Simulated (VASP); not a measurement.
A convergence study with VASP on TiO$_{2}$ (rutile): a few settings are varied, all else stays as given below, so the limit is that of these other settings. The cell's lengths are 1 % over those of the tabulated start and one atom is moved, so it is off equilibrium.

```xyz
6
Lattice="4.6359 0.0000 0.0000 0.0000 4.6359 0.0000 0.0000 0.0000 2.9896" Properties=species:S:1:pos:R:3 pbc="T T T"
Ti     0.0000     0.0000     0.0000
Ti     2.3180     2.3180     1.4948
O      1.4139     1.4139     0.0000
O      3.7319     0.9040     1.4948
O      0.9040     3.7319     1.4948
O      3.2826     3.2220     0.0000
```

These are PBE GGA, VASP's PBE PAW potentials (set 64) (plane waves; VASP) values and carry that method's errors. The last row used: LREAL = Auto, 700 eV cut-off, 4×4×6 Γ-centred mesh, Gaussian smearing of 0.050 eV, potentials Ti_sv O.

Gaps are read on the run's mesh, which can miss a band edge.

```tsv
setting	E (eV/atom)	pressure (GPa)	largest force (eV/Å)	gap on the mesh (eV)	plane waves
ENCUT = 400, LREAL = .FALSE., PREC = Normal	-8.9522	-7.87	0.735	1.712	1181
ENCUT = 500, LREAL = .FALSE., PREC = Normal	-8.9421	-1.47	0.737	1.706	1648
ENCUT = 600, LREAL = .FALSE., PREC = Normal	-8.9434	-1.61	0.736	1.707	2168
ENCUT = 700, LREAL = .FALSE., PREC = Normal	-8.9455	-1.66	0.736	1.707	2724
ENCUT = 500, LREAL = .FALSE., PREC = Accurate	-8.9420	-1.50	0.736	1.706	1648
ENCUT = 600, LREAL = .FALSE., PREC = Accurate	-8.9434	-1.62	0.736	1.707	2168
ENCUT = 400, LREAL = Auto, PREC = Normal	?	?	?	?	1181
ENCUT = 500, LREAL = Auto, PREC = Normal	-8.9420	-1.31	0.726	1.706	1648
ENCUT = 600, LREAL = Auto, PREC = Normal	-8.9437	-1.68	0.735	1.707	2168
ENCUT = 700, LREAL = Auto, PREC = Normal	?	?	?	1.707	2724
ENCUT = 400, LREAL = Auto, PREC = Accurate	-8.9517	-7.93	0.735	1.712	1181
ENCUT = 500, LREAL = Auto, PREC = Accurate	-8.9432	-1.36	0.736	1.706	1648
ENCUT = 600, LREAL = Auto, PREC = Accurate	-8.9436	-1.65	0.737	1.707	2168
ENCUT = 700, LREAL = Auto, PREC = Accurate	-8.9457	-1.64	0.735	1.707	2724
```

Problem. Some entries are withheld; supply them.

Solution. 
- ENCUT = 400, LREAL = Auto, PREC = Normal, E (eV/atom): -8.9507
- ENCUT = 400, LREAL = Auto, PREC = Normal, pressure (GPa): -7.86
- ENCUT = 400, LREAL = Auto, PREC = Normal, largest force (eV/Å): 0.734
- ENCUT = 400, LREAL = Auto, PREC = Normal, gap on the mesh (eV): 1.713
- ENCUT = 700, LREAL = Auto, PREC = Normal, E (eV/atom): -8.9453
- ENCUT = 700, LREAL = Auto, PREC = Normal, pressure (GPa): -1.53
- ENCUT = 700, LREAL = Auto, PREC = Normal, largest force (eV/Å): 0.731

Left out are rungs that failed or repeat a setting and relaxations that didn't move; long series are thinned to 24 rows.

The compound is TiO2 in the rutile structure. The cell was not relaxed at this level, it is distorted from the ideal structure.
